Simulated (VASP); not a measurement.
Consider the following.

```yaml
crystal:
  lattice:
    - [4.24665, 0.00000, 0.00000]
    - [0.00000, 6.00568, 0.00000]
    - [0.00000, 0.00000, 27.90581]
  atoms:
    - { symbol: Pb, position: [0.00000, 0.00000, 0.30721] }
    - { symbol: Pb, position: [0.50000, 0.50000, 0.37702] }
    - { symbol: Pb, position: [0.00000, 0.00000, 0.46394] }
    - { symbol: Pb, position: [0.50000, 0.50000, 0.53606] }
    - { symbol: Pb, position: [0.00000, 0.00000, 0.62298] }
    - { symbol: Pb, position: [0.50000, 0.50000, 0.69279] }
    - { symbol: S, position: [0.50000, 0.00000, 0.37040] }
    - { symbol: S, position: [0.00000, 0.50000, 0.31309] }
    - { symbol: S, position: [0.50000, 0.00000, 0.52915] }
    - { symbol: S, position: [0.00000, 0.50000, 0.47085] }
    - { symbol: S, position: [0.50000, 0.00000, 0.68691] }
    - { symbol: S, position: [0.00000, 0.50000, 0.62960] }
```

All values below come from PBE GGA, VASP's PBE PAW potentials (set 64) (plane waves; VASP). Run with PREC = Normal, 400 eV cut-off, 5×4×1 Γ-centred mesh, Gaussian smearing of 0.050 eV, potentials Pb_d S.

Task: Estimate the energy per atom (σ→0).

Result: 
```yaml
energy per atom (σ→0): -4.311 eV/atom
```

Only differences to runs with the same potentials and settings are physical.

The cell is a thin slab with vacuum, built from PbS (rock salt): (110) face.
